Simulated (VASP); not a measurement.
# NiTe2: structure and properties in VASP, part 5 of 11

What structure and properties does PBEsol + U give NiTe2, and how near are they to the measured ones? The start is a cell from a database of measured crystal structures.

VASP 6.6.1, plane waves and PAW; the level of theory is named at each step.

Still holding for the runs below: The k-mesh is coarse for a metal. A U on the itinerant d states of such a compound is hard to justify; it moves the bands at the Fermi level.

So far. Step 5 (Magnetic order: antiferromagnetic, q = (1/2, 1/2, 0)): The energy lies +6.0 meV an atom from the first pattern, a difference of sampling, since both runs hold the same state. The moments fall under 0.1 μB, and the mesh shows no gap. Step 6 (The orders side by side): All patterns lost their moments. Runs that ended non-magnetic differ by up to 9.0 meV an atom among themselves, which is the error from the unlike meshes of the cells. The session goes on with moments started at or near zero.

The database entry behind the starting cell is an old determination (1938), so it need not match the best structure at ambient conditions.

### Step 7. Full relaxation (PBEsol + U)

This step: PBEsol, DFT+U (Ni d 5 eV), zero-moment start; plane waves and PAW (Ni, Te) (VASP 6.6.1).

System of this step: NiTe2. It takes space group P-3m1 (No. 164, trigonal). Conventional cell: a = 3.869 Å, b = 3.869 Å, c = 5.308 Å, α = 90.00°, β = 90.00°, γ = 120.00°. Ni has 6 Te at 2.60 Å nearest. Nearest to Te lie 3 Ni at 2.60 Å. Farther neighbours and most contacts between anions are not listed.

The start need not lie at this functional's minimum. ISIF = 3 frees volume, shape and positions, and EDIFFG sets the threshold on forces and stress at which the search stops.

Input file INCAR:

```
SYSTEM = NiTe2
PREC = Accurate
ENCUT = 400
EDIFF = 1E-06
NELM = 100
ISMEAR = 0
SIGMA = 0.05
LREAL = .FALSE.
ALGO = Normal
GGA = PS
NBANDS = 18
ISPIN = 2
MAGMOM = 0 -0 -0
LDAU = .TRUE.
LDAUTYPE = 2
LDAUL = 2 -1
LDAUU = 5 0
LDAUJ = 0 0
LDAUPRINT = 1
LASPH = .TRUE.
LMAXMIX = 4
LORBIT = 11
LWAVE = .FALSE.
LCHARG = .FALSE.
KPAR = 8
IBRION = 2
NSW = 60
ISIF = 3
EDIFFG = -0.01
```

Input file POSCAR:

```
NiTe2
1.0
    3.8690000000      0.0000000000      0.0000000000
   -1.9345000000      3.3506522872      0.0000000000
    0.0000000000      0.0000000000      5.3080000000
Ni Te
1 2
Direct
    0.0000000000      0.0000000000      0.0000000000
    0.3333333333      0.6666666667      0.2500000000
    0.6666666667      0.3333333333      0.7500000000
```

Input file KPOINTS:

```
Automatic mesh
0
Gamma
8 8 5
0 0 0
```

Potentials, in the order of the species: Ni and Te (PBE family, release 64).

The run is started by

```sh
> mpirun -np 8 vasp_std
```

What it wrote:

```text
[banner, memory and clock lines left out]
running    8 mpi-ranks, on    1 nodes
 distrk:  each k-point on    1 cores,    8 groups
 distr:  one band on    1 cores,    1 groups

 POSCAR found type information on POSCAR NiTe
 POSCAR found :  2 types and       3 ions
 [... a notice as in an earlier step ...]

 [... a notice as in an earlier step ...]

 LDA part: xc-table for (Slater+PW92), standard interpolation
 POSCAR, INCAR and KPOINTS ok, starting setup
 FFT: planning ... GRIDC
 FFT: planning ... GRID_SOFT
 FFT: planning ... GRID
 WAVECAR not read
 entering main loop
       N       E                     dE             d eps       ncg     rms          rms(c)
DAV:   1     0.102154323074E+03    0.10215E+03   -0.77574E+03  2904   0.912E+02
DAV:   2    -0.469536716269E+01   -0.10685E+03   -0.10288E+03  3166   0.207E+02
DAV:   3    -0.110860206775E+02   -0.63907E+01   -0.63193E+01  3464   0.597E+01
DAV:   4    -0.112065767037E+02   -0.12056E+00   -0.12044E+00  3740   0.794E+00
DAV:   5    -0.112089163723E+02   -0.23397E-02   -0.23396E-02  3528   0.106E+00    0.112E+01
DAV:   6    -0.113390839473E+02   -0.13017E+00   -0.34706E+00  3132   0.347E+01    0.815E+00
DAV:   7    -0.110820173690E+02    0.25707E+00   -0.27920E+00  3610   0.368E+01    0.577E+00
DAV:   8    -0.109605418242E+02    0.12148E+00   -0.80192E-01  3152   0.163E+01    0.120E+00
DAV:   9    -0.109664818361E+02   -0.59400E-02   -0.50562E-02  3208   0.251E+00    0.373E-01
DAV:  10    -0.109664666195E+02    0.15217E-04   -0.44842E-03  4210   0.108E+00    0.115E-01
DAV:  11    -0.109666000175E+02   -0.13340E-03   -0.10638E-03  3226   0.236E-01    0.819E-02
DAV:  12    -0.109665889363E+02    0.11081E-04   -0.82160E-05  3558   0.141E-01    0.554E-02
DAV:  13    -0.109666323054E+02   -0.43369E-04   -0.52604E-05  4006   0.120E-01    0.282E-02
DAV:  14    -0.109666510842E+02   -0.18779E-04   -0.28971E-05  4044   0.626E-02    0.391E-02
DAV:  15    -0.109666236256E+02    0.27459E-04   -0.12367E-04  4576   0.147E-01    0.144E-02
DAV:  16    -0.109666264967E+02   -0.28711E-05   -0.71658E-06  3300   0.236E-02    0.102E-02
DAV:  17    -0.109666271834E+02   -0.68671E-06   -0.12222E-06  1580   0.142E-02
   1 F= -.10966627E+02 E0= -.10964010E+02  d E =-.109666E+02  mag=    -0.0001
 curvature:   0.00 expect dE= 0.000E+00 dE for cont linesearch  0.000E+00
 trial: gam= 0.00000 g(F)=  0.118E-01 g(S)=  0.283E+00 ort = 0.000E+00 (trialstep = 0.100E+01)
 search vector abs. value=  0.295E+00
 bond charge predicted
       N       E                     dE             d eps       ncg     rms          rms(c)
DAV:   1    -0.156760936119E+02   -0.47095E+01   -0.47253E+01  3216   0.106E+02    0.227E+01
DAV:   2    -0.254566216110E+02   -0.97805E+01   -0.14000E+02  3076   0.220E+02    0.360E+01
DAV:   3    -0.122331160090E+02    0.13224E+02   -0.26781E+01  3480   0.117E+02    0.871E+00
DAV:   4    -0.109931572939E+02    0.12400E+01   -0.55518E+00  3828   0.439E+01    0.427E+00
DAV:   5    -0.110032643082E+02   -0.10107E-01   -0.10787E+00  3186   0.742E+00    0.317E+00
DAV:   6    -0.110006267586E+02    0.26375E-02   -0.21127E-02  3908   0.156E+00    0.297E+00
DAV:   7    -0.110002940605E+02    0.33270E-03   -0.62177E-03  3402   0.966E-01    0.225E+00
DAV:   8    -0.109962496267E+02    0.40444E-02   -0.23610E-02  3232   0.303E+00    0.442E-01
DAV:   9    -0.109964068469E+02   -0.15722E-03   -0.17377E-03  3204   0.270E-01    0.301E-01
DAV:  10    -0.109963876602E+02    0.19187E-04   -0.36385E-05  3408   0.450E-02    0.252E-01
DAV:  11    -0.109963635053E+02    0.24155E-04   -0.11668E-04  3548   0.106E-01    0.158E-01
DAV:  12    -0.109963653312E+02   -0.18259E-05   -0.15180E-05  3512   0.474E-02    0.798E-02
DAV:  13    -0.109963669600E+02   -0.16288E-05   -0.24579E-06  1756   0.247E-02    0.216E-02
DAV:  14    -0.109963671000E+02   -0.14004E-06   -0.10256E-06  1598   0.199E-02
   2 F= -.10996367E+02 E0= -.10994641E+02  d E =-.297399E-01  mag=     0.0000
[... from here on, the cycles between the ionic steps are left out ...]
   3 F= -.11053874E+02 E0= -.11051856E+02  d E =-.872466E-01  mag=     0.0000
   4 F= -.11053874E+02 E0= -.11051866E+02  d E =-.872467E-01  mag=     0.0000
   5 F= -.11056808E+02 E0= -.11055332E+02  d E =-.293388E-02  mag=     0.0000
   6 F= -.11060538E+02 E0= -.11059666E+02  d E =-.666422E-02  mag=     0.0000
   7 F= -.11060552E+02 E0= -.11059631E+02  d E =-.667854E-02  mag=     0.0000
   8 F= -.11060592E+02 E0= -.11059687E+02  d E =-.671840E-02  mag=     0.0000
   9 F= -.11060596E+02 E0= -.11059708E+02  d E =-.672179E-02  mag=     0.0000
  10 F= -.11061095E+02 E0= -.11060240E+02  d E =-.499182E-03  mag=     0.0000
  11 F= -.11061098E+02 E0= -.11060242E+02  d E =-.502321E-03  mag=     0.0000
  12 F= -.11061403E+02 E0= -.11060495E+02  d E =-.305270E-03  mag=     0.0000
 trial-energy change:   -0.000305  1 .order   -0.000282   -0.000654    0.000089
 step:   1.2551(harm=  1.2312)  dis= 0.00206  next Energy=   -11.061408 (dE=-0.310E-03)
 bond charge predicted
       N       E                     dE             d eps       ncg     rms          rms(c)
DAV:   1    -0.110614440765E+02   -0.41053E-04   -0.73421E-04  3244   0.295E-01    0.547E-02
DAV:   2    -0.110615256956E+02   -0.81619E-04   -0.97015E-04  3428   0.593E-01    0.999E-02
DAV:   3    -0.110614096399E+02    0.11606E-03   -0.51481E-04  3188   0.440E-01    0.150E-02
DAV:   4    -0.110614066082E+02    0.30317E-05   -0.13661E-05  3212   0.352E-02    0.552E-03
DAV:   5    -0.110614063795E+02    0.22874E-06   -0.10709E-06  1520   0.152E-02
  13 F= -.11061406E+02 E0= -.11060506E+02  d E =-.308389E-03  mag=     0.0000
 curvature:  -0.91 expect dE=-0.936E-05 dE for cont linesearch -0.456E-06
 trial: gam= 0.00837 g(F)=  0.580E-05 g(S)=  0.451E-05 ort = 0.188E-04 (trialstep = 0.137E+01)
 search vector abs. value=  0.107E-04
 reached required accuracy - stopping structural energy minimisation
```

It took 3.3 min on 8 MPI ranks of Intel Xeon Platinum 8175M at 2.50GHz (Skylake/Cascade Lake), shared host; peak memory 2.1 GiB.

Parts of OUTCAR (step 7):

```text
   k-points           NKPTS =     40   k-points in BZ     NKDIM =     40   number of bands    NBANDS=     18

   NELECT =      22.0000    total number of electrons

atom =   1  type =  1  l = 2

 onsite density matrix

spin component  1

  0.8813 -0.0000  0.0000  0.0691 -0.0000
 -0.0000  0.8347 -0.0000 -0.0000  0.0691
  0.0000 -0.0000  0.9264  0.0000 -0.0000
  0.0691 -0.0000  0.0000  0.8347 -0.0000
 -0.0000  0.0691 -0.0000 -0.0000  0.8813

spin component  2

  0.8813 -0.0000  0.0000  0.0691 -0.0000
 -0.0000  0.8347 -0.0000  0.0000  0.0691
  0.0000 -0.0000  0.9264  0.0000 -0.0000
  0.0691  0.0000  0.0000  0.8347 -0.0000
 -0.0000  0.0691 -0.0000 -0.0000  0.8813

 occupancies and eigenvectors

  o =  0.7851  v =  0.0000  0.0000  0.0000  0.0000  0.0000  0.0000  0.8122 -0.0000 -0.0000 -0.5833      0.0000  0.0000  0.0000  0.0000  0.0000  0.0000  0.0000  0.0000  0.0000  0.0000
  o =  0.7851  v =  0.0000  0.0000  0.0000  0.0000  0.0000 -0.5833  0.0000 -0.0000  0.8122 -0.0000      0.0000  0.0000  0.0000  0.0000  0.0000  0.0000  0.0000  0.0000  0.0000  0.0000
  o =  0.7851  v = -0.0000  0.8122 -0.0000  0.0000 -0.5833  0.0000  0.0000  0.0000  0.0000  0.0000      0.0000  0.0000  0.0000  0.0000  0.0000  0.0000  0.0000  0.0000  0.0000  0.0000
  o =  0.7851  v = -0.5833 -0.0000  0.0000  0.8122  0.0000  0.0000  0.0000  0.0000  0.0000  0.0000      0.0000  0.0000  0.0000  0.0000  0.0000  0.0000  0.0000  0.0000  0.0000  0.0000
  o =  0.9264  v =  0.0000  0.0000  0.0000  0.0000  0.0000  0.0000 -0.0000 -1.0000  0.0000 -0.0000      0.0000  0.0000  0.0000  0.0000  0.0000  0.0000  0.0000  0.0000  0.0000  0.0000
  o =  0.9264  v = -0.0000  0.0000  1.0000 -0.0000  0.0000  0.0000  0.0000  0.0000  0.0000  0.0000      0.0000  0.0000  0.0000  0.0000  0.0000  0.0000  0.0000  0.0000  0.0000  0.0000
  o =  0.9310  v =  0.0000  0.0000  0.0000  0.0000  0.0000  0.0000 -0.5833  0.0000  0.0000 -0.8122      0.0000  0.0000  0.0000  0.0000  0.0000  0.0000  0.0000  0.0000  0.0000  0.0000
  o =  0.9310  v =  0.0000  0.0000  0.0000  0.0000  0.0000  0.8122  0.0000 -0.0000  0.5833  0.0000      0.0000  0.0000  0.0000  0.0000  0.0000  0.0000  0.0000  0.0000  0.0000  0.0000
  o =  0.9310  v =  0.0000  0.5833 -0.0000  0.0000  0.8122  0.0000  0.0000  0.0000  0.0000  0.0000      0.0000  0.0000  0.0000  0.0000  0.0000  0.0000  0.0000  0.0000  0.0000  0.0000
  o =  0.9310  v =  0.8122 -0.0000  0.0000  0.5833 -0.0000  0.0000  0.0000  0.0000  0.0000  0.0000      0.0000  0.0000  0.0000  0.0000  0.0000  0.0000  0.0000  0.0000  0.0000  0.0000

 E-fermi :   8.8194

 spin component 1
 k-point     1 :       0.0000    0.0000    0.0000
  band No.  band energies     occupation
    ...
      4       4.6727      1.00000
      5       4.6727      1.00000
      6       5.8249      1.00000
      7       5.8249      1.00000
      8       6.3191      1.00000
      9       9.3278      0.00000
     10       9.3278      0.00000
     11       9.6907      0.00000
     12       9.6907      0.00000
     13      11.6198      0.00000
    ...

 k-point     2 :       0.1250    0.0000    0.0000
  band No.  band energies     occupation
    ...
      6       5.7675      1.00000
      7       5.7873      1.00000
      8       6.2626      1.00000
      9       7.7275      1.00000
     10       8.3594      1.00000
     11       9.4188      0.00000
     12      10.4720      0.00000
     13      11.3205      0.00000
     14      13.3475      0.00000
     15      14.6608      0.00000
    ...

  Total        0.0107627      0.0107627      0.0069885      0.0000000      0.0000000      0.0000000
  in kB        0.2715787      0.2715787      0.1763437      0.0000000      0.0000000      0.0000000
  external PRESSURE =       0.2398337 kB  Pullay stress =       0.0000000 kB

 POSITION                                       TOTAL-FORCE (eV/Angst)
 -----------------------------------------------------------------------------------
      0.00000      0.00000      0.00000         0.000000     -0.000000      0.000000
     -0.00000      2.18946      1.29232        -0.000000     -0.000000     -0.007755
      1.89613      1.09473      3.80579         0.000000      0.000000      0.007755
 -----------------------------------------------------------------------------------
    total drift:                                0.000000      0.000000      0.000000

  FREE ENERGIE OF THE ION-ELECTRON SYSTEM (eV)
  ---------------------------------------------------
  free  energy   TOTEN  =       -11.0614063795 eV

  energy  without entropy=      -11.0596063722  energy(sigma->0) =      -11.06050638

 reached required accuracy - stopping structural energy minimisation

 magnetization (x)
# of ion       s       p       d       tot
------------------------------------------
    1        0.000  -0.000   0.000   0.000
    2        0.000  -0.000   0.000  -0.000
    3        0.000  -0.000   0.000  -0.000
--------------------------------------------------
tot          0.000  -0.000   0.000   0.000

[... 5 parts as in an earlier step ...]

[... 11 further parts left out ...]
```

CONTCAR:

```
NiTe2
   1.00000000000000
     3.7922632703594572    0.0000000000000000   -0.0000000000000000
    -1.8961316351797286    3.2841963299304813    0.0000000000000000
     0.0000000000000000    0.0000000000000002    5.0981087609370164
  Ni              Te
     1     2
Direct
     0.0000000000000000    0.0000000000000000    0.0000000000000000
     0.3333333332999970    0.6666666667000030    0.2534894375650564
     0.6666666667000030    0.3333333332999970    0.7465105624349435
```

This run allows spin, but its moments start at zero, where symmetry between the spins tends to hold them, although Ni can carry a moment. The run keeps the 12 symmetry operations of its start, so it cannot find a distortion of lower symmetry.

Relaxation path:

| step | energy less that of the first step (eV) | largest force (eV/Å) | pressure (GPa) | volume (Å³) |
| --- | --- | --- | --- | --- |
| 1 | 0.0000 | 0.3493 | -5.64 | 68.81 |
| 2 | -0.0297 | 0.6485 | 5.56 | 61.08 |
| 3 | -0.0872 | 0.1676 | -0.23 | 64.35 |
| 4 | -0.0872 | 0.1791 | -0.05 | 64.26 |
| 5 | -0.0902 | 0.1446 | -0.05 | 64.04 |
| 6 | -0.0939 | 0.0295 | 0.49 | 63.36 |
| 7 | -0.0939 | 0.0091 | 0.20 | 63.49 |
| 8 | -0.0940 | 0.0020 | 0.16 | 63.46 |
| 9 | -0.0940 | 0.0149 | 0.17 | 63.41 |
| 10 | -0.0945 | 0.0448 | -0.23 | 63.65 |
| 11 | -0.0945 | 0.0420 | -0.16 | 63.63 |
| 12 | -0.0948 | 0.0040 | 0.09 | 63.48 |
| 13 | -0.0948 | 0.0078 | 0.02 | 63.49 |

| conventional cell, symmetrised | before | after | change |
| --- | --- | --- | --- |
| a (Å) | 3.869 | 3.792 | -2.0 % |
| b (Å) | 3.869 | 3.792 | -2.0 % |
| c (Å) | 5.308 | 5.098 | -4.0 % |
| volume (Å³/atom) | 22.94 | 21.16 | -7.7 % |

The atoms that moved most (Å, as changes of fractional coordinates times the final cell):

| atom | dx | dy | dz | length |
| --- | --- | --- | --- | --- |
| Te2 | 0.000 | 0.000 | 0.018 | 0.018 |
| Te3 | 0.000 | 0.000 | -0.018 | 0.018 |

The relaxed structure:

```xyz
3
Lattice="3.7923 0.0000 0.0000 -1.8961 3.2842 0.0000 0.0000 0.0000 5.0981" Properties=species:S:1:pos:R:3 pbc="T T T"
Ni    0.0000    0.0000    0.0000
Te    0.0000    2.1895    1.2923
Te    1.8961    1.0947    3.8058
```

Numbers from this step:

| Item | Value |
| --- | --- |
| electrons | 22 |
| bands | 18 |
| irreducible k-points | 40 |
| symmetry operations | 12 |
| free energy (TOTEN) | -11.06 eV |
| energy at zero smearing | -11.06 eV |
| Fermi energy | 8.819 eV |
| pressure | 0.02398 GPa |
| SCF cycles over all ionic steps | 102 |

It ends with a largest force of 0.008 eV/Å and a pressure of 0.02 GPa.

(Continued in part 6 of 11.)

[Lines on the potential files, build, host, timing and source positions are cut from VASP's logs without a mark.]

[Logs are printed without paths, hosts, clocks, repeated set-up lines and the standing remarks that a program may print on its own settings, such as how far it seeks lower states.]

[Hosts, paths, dates, database ids (printed as entryN), source tags and the programs' standing remarks are cut or masked in the printed files.]

[A measured line is paired with the nearest computed mode of its activity, which favours agreement.]

[In band tables of VASP the shares of atoms and orbitals are scaled to a sum of 1 inside the atoms' spheres.]
